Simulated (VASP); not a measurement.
Computed with AM05 GGA, VASP's PBE PAW potentials (set 64) (plane waves; VASP).

The input files of a VASP run:

KPOINTS:
```
k-points along high-symmetry lines
8
Line-mode
Reciprocal
  0.000000   0.000000   0.000000 ! GAMMA
  0.500000   0.500000   0.000000 ! Y

  0.500000   0.500000   0.000000 ! Y
  0.500000   0.500000   0.000000 ! C_0

  0.500000  -0.500000   0.000000 ! SIGMA_0
  0.000000   0.000000   0.000000 ! GAMMA

  0.000000   0.000000   0.000000 ! GAMMA
  0.000000   0.000000   0.500000 ! Z

  0.000000   0.000000   0.500000 ! Z
  0.500000  -0.500000   0.500000 ! A_0

  0.500000   0.500000   0.500000 ! E_0
  0.500000   0.500000   0.500000 ! T

  0.500000   0.500000   0.500000 ! T
  0.500000   0.500000   0.000000 ! Y

  0.000000   0.000000   0.000000 ! GAMMA
  0.500000  -0.000000   0.000000 ! S

  0.500000  -0.000000   0.000000 ! S
  0.500000  -0.000000   0.500000 ! R

  0.500000  -0.000000   0.500000 ! R
  0.000000   0.000000   0.500000 ! Z

  0.000000   0.000000   0.500000 ! Z
  0.500000   0.500000   0.500000 ! T
```

File POSCAR:
```
MnF2
1
    4.8759859360     0.0000000000     0.0000000000
    0.0000000000     4.8759859360     0.0000000000
    0.0000000000     0.0000000000     3.2819364255
Mn F
2 4
Direct
  0.0000000000   0.0000000000   0.0000000000
  0.5000000000   0.5000000000   0.5000000000
  0.3034833946   0.3034833946   0.0000000000
  0.8034833946   0.1965166054   0.5000000000
  0.1965166054   0.8034833946   0.5000000000
  0.6965166054   0.6965166054   0.0000000000
```

### INCAR
```
SYSTEM = MnF2
PREC = Accurate
ENCUT = 520
EDIFF = 1E-7
NELM = 100
ALGO = Normal
LREAL = .FALSE.
LASPH = .TRUE.
ISMEAR = 0
SIGMA = 0.05
GGA = AM
LMAXMIX = 4
ISPIN = 2
MAGMOM = 4.5 -4.5 -0.0 0.0 0.0 -0.0
LORBIT = 11
LWAVE = .FALSE.
LCHARG = .FALSE.
ICHARG = 11
```

POTCAR, in this order: Mn_pv F (PBE.64 set). Program: vasp_std. Read from the step before: CHGCAR.

What VASP printed:

**OSZICAR**
```
       N       E                     dE             d eps       ncg     rms          rms(c)
DAV:   1     0.666730004452E+03    0.66673E+03   -0.31988E+04 11640   0.193E+03
DAV:   2     0.213867807315E+02   -0.64534E+03   -0.61808E+03 13016   0.543E+02
DAV:   3    -0.381743384791E+02   -0.59561E+02   -0.58848E+02 12240   0.173E+02
DAV:   4    -0.395606513758E+02   -0.13863E+01   -0.13852E+01 12488   0.277E+01
DAV:   5    -0.395865060034E+02   -0.25855E-01   -0.25852E-01 12312   0.390E+00
DAV:   6    -0.395872862284E+02   -0.78022E-03   -0.78022E-03 12544   0.652E-01
DAV:   7    -0.395873185089E+02   -0.32280E-04   -0.32280E-04 12800   0.127E-01
DAV:   8    -0.395873200055E+02   -0.14966E-05   -0.14966E-05 12152   0.258E-02
DAV:   9    -0.395873200861E+02   -0.80619E-07   -0.80617E-07 10192   0.578E-03
   1 F= -.39587320E+02 E0= -.39587320E+02  d E =-.105280E-21  mag=    -0.0000
```

File OUTCAR:
```



 magnetization (x)

# of ion       s       p       d       tot
------------------------------------------
    1        0.015   0.015   4.494   4.525
    2       -0.015  -0.015  -4.494  -4.525
    3       -0.002  -0.027   0.000  -0.029
    4        0.002   0.027   0.000   0.029
    5        0.002   0.027   0.000   0.029
    6       -0.002  -0.027   0.000  -0.029
--------------------------------------------------
tot          0.000   0.000   0.000   0.000
```
(Selected blocks of OUTCAR.)

### OUTCAR
```
 val. band max:        2.7944550921   @ k =   0.5000   0.0000   0.0000

 cond. band min:       5.0550516882   @ k =   0.0000   0.0000   0.0000



 spin component 1

 k-point     1 :       0.0000    0.0000    0.0000
  band No.  band energies     occupation
      1     -46.4646      1.00000
      2     -46.4023      1.00000
      3     -46.3939      1.00000
      4     -41.6387      1.00000
      5     -41.5829      1.00000
      6     -41.5743      1.00000
      7     -21.0710      1.00000
      8     -20.5327      1.00000
      9     -20.5179      1.00000
     10     -20.4569      1.00000
     11      -4.7577      1.00000
     12      -3.7678      1.00000
     13      -3.2787      1.00000
     14      -3.1906      1.00000
     15      -2.7563      1.00000
     16      -2.6909      1.00000
     17      -2.6908      1.00000
     18      -2.6500      1.00000
     19      -1.7652      1.00000
     20      -1.3940      1.00000
     21      -1.3726      1.00000
     22      -1.0669      1.00000
     23       1.0774      1.00000
     24       1.3284      1.00000
     25       1.5061      1.00000
     26       2.4002      1.00000
     27       2.7275      1.00000
     28       5.0551      0.00000
     29       5.2761      0.00000
     30       5.7808      0.00000
     31       5.8011      0.00000
     32       6.7842      0.00000

 k-point     2 :       0.0714    0.0714    0.0000
  band No.  band energies     occupation
      1     -46.4646      1.00000
      2     -46.4023      1.00000
      3     -46.3939      1.00000
      4     -41.6387      1.00000
      5     -41.5829      1.00000
      6     -41.5743      1.00000
      7     -21.0594      1.00000
      8     -20.5447      1.00000
      9     -20.5194      1.00000
     10     -20.4560      1.00000
     11      -4.7194      1.00000
     12      -3.7522      1.00000
     13      -3.2586      1.00000
     14      -3.1924      1.00000
     15      -2.8057      1.00000
...
```

The density is held fixed in this step, so its total energy and stress have no physical meaning.

The compound is MnF2 in the rutile structure. It was relaxed first.
